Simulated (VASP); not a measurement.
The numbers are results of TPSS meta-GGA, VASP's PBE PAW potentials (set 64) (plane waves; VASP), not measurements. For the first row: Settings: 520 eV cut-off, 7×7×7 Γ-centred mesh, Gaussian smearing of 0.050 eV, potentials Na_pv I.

```tsv
system	energy (eV/atom)
NaI (rock salt)	-8.4550
Na atom	-3.6280
I atom	-8.2511
```

Atoms are spin-polarised in a large box without symmetry, with the spin fixed by Hund's rule, and may not be in the lowest state of each functional; no zero-point energy is added.  Spin-orbit coupling is left out, which shifts such energies by up to tenths of an eV for the heavy elements here.

Question: What is the cohesive energy per atom of NaI?

Answer: The references average (1×(-3.6280) + 1×(-8.2511))/2 = -5.9395 eV, so the cohesive energy is -5.9395 − (-8.4550) = 2.515 eV/atom.
